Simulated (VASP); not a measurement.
# Ni3Pb2S2 (P1) in VASP: single point with r2SCAN

Aim: the single point of Ni3Pb2S2 with r2SCAN.

Program: VASP 6.6.1. These are calculated values, not measurements. Logs are shortened: lines on timing, memory, paths and dates and some standing lists are left out, and cuts for length are marked.

### Step 1. The cell of the first run

The typed cell holds 7 atoms: a = 5.341 Å, b = 5.516 Å, c = 5.672 Å, α = 116.79°, β = 121.97°, γ = 65.05°.

### Step 2. Single point, r2SCAN, collinear spin, zero start

File POSCAR:

```
Ni3Pb2S2
1.0
    2.5048240000     -1.8192090000     -4.3528950000
   -0.1570110000      3.3787170000     -4.3572230000
    2.8408290000      1.8319000000      4.5541690000
Pb Ni S
2 3 2
Direct
    0.0290110000      0.9980590000      0.0382160000
    0.5048990000      0.4677980000      0.5252090000
    0.4873500000      0.9383640000      0.4352460000
    0.9571260000      0.5231550000      0.4444770000
    0.9954010000      0.0089360000      0.5155150000
    0.3076740000      0.2702070000      0.8098080000
    0.6873860000      0.7168350000      0.1184840000
```

File INCAR.step1:

```
PREC = Accurate
ENCUT = 520
ISMEAR = -1
SIGMA = 0.1
LREAL = F
LASPH = T
NELM = 150
ISPIN = 2
MAGMOM = 0 0 0 0 0 0 0
LMAXMIX = 4
NBANDS = 48
GGA = PE
ALGO = Normal
EDIFF = 1E-4
LWAVE = T
LCHARG = F
```

File INCAR.step2:

```
PREC = Accurate
ENCUT = 520
EDIFF = 1E-6
ISMEAR = -1
SIGMA = 0.1
LREAL = F
LASPH = T
NELM = 150
ALGO = Normal
ISIF = 2
LWAVE = F
LCHARG = F
ISPIN = 2
MAGMOM = 0 0 0 0 0 0 0
LORBIT = 11
LMAXMIX = 4
METAGGA = R2SCAN
LMIXTAU = T
NBANDS = 48
ISTART = 1
```

File KPOINTS:

```
Automatic mesh
0
Gamma
  4 4 4
  0.5 0 0.5
```

Potentials or basis: VASP PAW PBE potentials, release 64 (Pb_d, Ni, S).

Command:

```sh
$ cat potpaw_PBE.64/Pb_d/POTCAR potpaw_PBE.64/Ni/POTCAR potpaw_PBE.64/S/POTCAR > POTCAR
$ cp INCAR.step1 INCAR
$ mpirun -np 1 vasp_std > vasp.out
$ cp INCAR.step2 INCAR
$ mpirun -np 1 vasp_std > vasp.out
```

OUTCAR:

```text
PREC = Accurate
   ENCUT = 520
   EDIFF = 1E-6
   ISMEAR = -1
   LREAL = F
   LASPH = T
   NELM = 150
   ISIF = 2
   ISPIN = 2
   LORBIT = 11
   METAGGA = R2SCAN
   ISTART = 1

 ion  position               nearest neighbor table
   1  0.029  0.998  0.038-   3 2.31   5 2.78   4 2.80   5 2.90   7 3.05   3 3.08   7 3.14   4 3.14
                             6 3.22   6 3.44   2 3.53   2 3.88   2 3.93   2 4.03
   2  0.505  0.468  0.525-   4 2.61   3 2.76   7 2.77   5 2.78   3 2.82   4 2.84   6 3.04   5 3.08
                             6 3.35   1 3.53   1 3.88   1 3.93   1 4.03
   3  0.487  0.938  0.435-   7 2.19   1 2.31   6 2.44   4 2.58   5 2.67   5 2.74   2 2.76   2 2.82
                             1 3.08
   4  0.957  0.523  0.444-   7 2.07   6 2.46   3 2.58   5 2.60   2 2.61   1 2.80   2 2.84   5 2.95
                             1 3.14
   5  0.995  0.009  0.516-   6 2.13   7 2.33   4 2.60   3 2.67   3 2.74   2 2.78   1 2.78   1 2.90
                             4 2.95   2 3.08
   6  0.308  0.270  0.810-   5 2.13   3 2.44   4 2.46   2 3.04   1 3.22   2 3.35   1 3.44
   7  0.687  0.717  0.118-   4 2.07   3 2.19   5 2.33   2 2.77   1 3.05   1 3.14

  LATTYP: Found a triclinic cell.
 ALAT       =     9.6454777808
 B/A-ratio  =     1.2907836363
 C/A-ratio  =     0.7737248873
 COS(alpha) =     0.0023330467
 COS(beta)  =     0.4024399099
 COS(gamma) =     0.9060726386

  Lattice vectors:

 A1 = (   8.1864820000,   1.8445910000,   4.7554430000)
 A2 = (   8.3434930000,  -1.5341260000,   9.1126660000)
 A3 = (   5.1886420000,   3.3914080000,  -4.1559490000)

Analysis of symmetry for initial positions (statically):
=====================================================================
 Subroutine PRICEL returns:
 Original cell was already a primitive cell.

 Routine SETGRP: Setting up the symmetry group for a
 triclinic supercell.

 Subroutine GETGRP returns: Found  1 space group operations
 (whereof  1 operations were pure point group operations)
 out of a pool of  2 trial point group operations.

The static configuration has the point symmetry C_1 .

Analysis of symmetry for dynamics (positions and initial velocities):
=====================================================================
 Subroutine PRICEL returns:
 Original cell was already a primitive cell.

 Routine SETGRP: Setting up the symmetry group for a
 triclinic supercell.

 Subroutine GETGRP returns: Found  1 space group operations
 (whereof  1 operations were pure point group operations)
 out of a pool of  2 trial point group operations.

The dynamic configuration has the point symmetry C_1 .

Analysis of structural, dynamic, and magnetic symmetry:
=====================================================================
 Subroutine PRICEL returns:
[... 162 lines left out ...]
  free energy    TOTEN  =      -165.62969878 eV

  energy without entropy =     -165.53016249  energy(sigma->0) =     -165.57993063

 E-fermi :   7.9548     XC(G=0): -11.9288

 val. band max:        7.9061548816   @ k =   0.1250   0.2500   0.1250
 cond. band min:       7.9742200528   @ k =   0.3750   0.2500   0.1250
 fundamental gap:      0.0680651712
 Fermi energy:         7.9548293368

 spin component 1

 k-point     1 :       0.1250   -0.0000    0.1250
  band No.  band energies     occupation
      1      -9.7844      1.00000
      2      -9.7695      1.00000
      3      -9.7404      1.00000
      4      -9.6794      1.00000
      5      -9.6634      1.00000
      6      -9.6190      1.00000
[... 1189 lines left out ...]
     46      15.7576      0.00000
     47      16.1264      0.00000

 [... further k-points ...]

 spin component 2

 k-point     1 :       0.1250   -0.0000    0.1250
  band No.  band energies     occupation
      1      -9.7844      1.00000
      2      -9.7695      1.00000
      3      -9.7404      1.00000
      4      -9.6794      1.00000
      5      -9.6634      1.00000
      6      -9.6190      1.00000
[... 1189 lines left out ...]
     46      15.7576      0.00000
     47      16.1264      0.00000

 [... further k-points ...]

 [bands above 47 left out]

------------------------ aborting loop because EDIFF is reached ----------------------------------------

  FORCE on cell =-STRESS in cart. coord.  units (eV):
  Direction    XX          YY          ZZ          XY          YZ          ZX
  --------------------------------------------------------------------------------------
  -------------------------------------------------------------------------------------
  Total        7.2413348     -1.9626921      0.9403537     -1.5067695     -1.0700869     -1.5965809
  in kB       94.4887534    -25.6102410     12.2702303    -19.6611221    -13.9630581    -20.8330288
  external PRESSURE =      27.0495809 kB  Pullay stress =       0.0000000 kB

 VOLUME and BASIS-vectors are now :
 -----------------------------------------------------------------------------
  energy-cutoff  :      520.00
  volume of cell :      122.79
      direct lattice vectors                 reciprocal lattice vectors
     2.504824000 -1.819209000 -4.352895000     0.190324893 -0.094986924 -0.080513905
    -0.157011000  3.378717000 -4.357223000     0.002532184  0.193614982 -0.079460553
     2.840829000  1.831900000  4.554169000     0.184336059  0.094453137  0.066599214

 POSITION                                       TOTAL-FORCE (eV/Angst)
 -----------------------------------------------------------------------------------
      0.02453      3.38939     -4.30101        -3.263911      0.053066     -0.275868
      2.68326      1.62417     -1.84418        -0.356589     -0.149910     -0.990973
      2.30985      3.08120     -4.22786         2.836317      0.414007      0.332373
      3.57797      0.84062     -4.42155         1.266800     -0.686353      1.186056
      3.95639     -0.83628     -2.02407        -0.348525     -0.309193     -0.035542
      3.02877      1.83672      1.17138        -1.332064     -0.318467     -0.055065
      1.94582      1.38853     -5.57593         1.197972      0.996851     -0.160982
 -----------------------------------------------------------------------------------
    total drift:                               -0.002171     -0.002931     -0.000088

  FREE ENERGIE OF THE ION-ELECTRON SYSTEM (eV)
  ---------------------------------------------------
  free  energy   TOTEN  =      -165.6296987770 eV

  energy  without entropy=     -165.5301624874  energy(sigma->0) =     -165.57993063

 total charge

# of ion       s       p       d       tot
------------------------------------------
    1        1.368   0.814   9.843  12.025
    2        1.350   0.802   9.837  11.989
    3        0.442   0.467   8.546   9.455
    4        0.448   0.447   8.510   9.404
    5        0.433   0.446   8.480   9.359
    6        1.341   2.337   0.000   3.677
    7        1.328   2.387   0.000   3.715
--------------------------------------------------
tot          6.711   7.699  45.215  59.624

 magnetization (x)

# of ion       s       p       d       tot
------------------------------------------
    1       -0.000   0.000   0.000   0.000
    2       -0.000   0.000   0.000   0.000
    3        0.000   0.000  -0.000  -0.000
    4       -0.000   0.000  -0.000  -0.000
    5       -0.000   0.000  -0.000  -0.000
    6       -0.000  -0.000   0.000  -0.000
    7       -0.000  -0.000   0.000  -0.000
--------------------------------------------------
tot         -0.000   0.000  -0.000  -0.000
```

Wall time 38 min (1 thread of Intel Xeon 8259CL, shared host); peak memory 0.52 GiB.

What came out:

* Free energy: -165.6297 eV
* Pressure: 2.7 GPa
* Largest force: 3.276 eV/Å
* Band gap on the k mesh: zero (filled and empty bands overlap)
* Net moment: 0.00 μB per cell
* Valence electrons inside the program's atomic spheres: Pb 12.03, 11.99; Ni 9.46, 9.40, 9.36; S 3.68, 3.71

Forces on the atoms (eV/Å):
```
Pb  -3.264  0.053 -0.276
Pb  -0.357 -0.150 -0.991
Ni   2.836  0.414  0.332
Ni   1.267 -0.686  1.186
Ni  -0.349 -0.309 -0.036
S   -1.332 -0.318 -0.055
S    1.198  0.997 -0.161
```

Stress tensor (GPa, compression positive):
```
 9.45 -1.97 -2.08
-1.97 -2.56 -1.40
-2.08 -1.40  1.23
```

Levels at points of the mesh, in eV from the Fermi level:
Spin up:
```tsv
k point	band 32	band 33	band 34	band 35	band 36	band 37	band 38	band 39
(0.12, 0.00, 0.12)	-1.09	-0.94	-0.69	-0.45	-0.06	0.69	1.05	2.40
```
Spin down:
```tsv
k point	band 32	band 33	band 34	band 35	band 36	band 37	band 38	band 39
(0.12, 0.00, 0.12)	-1.09	-0.94	-0.69	-0.45	-0.06	0.69	1.05	2.40
```

Caveat: the stress differs along the axes, from -3 to 9 GPa; no moment was typed at the start, so none could form; the PAW data sets were made with another functional, which shifts forces and pressure a little; spin-orbit coupling is left out, which moves the levels of the heavy elements. With open d or f shells a metallic result of r2SCAN can be an artefact of self-interaction; +U or a hybrid may open a gap.

The gap in the log of VASP goes by the Fermi energy; the results here count the filled bands.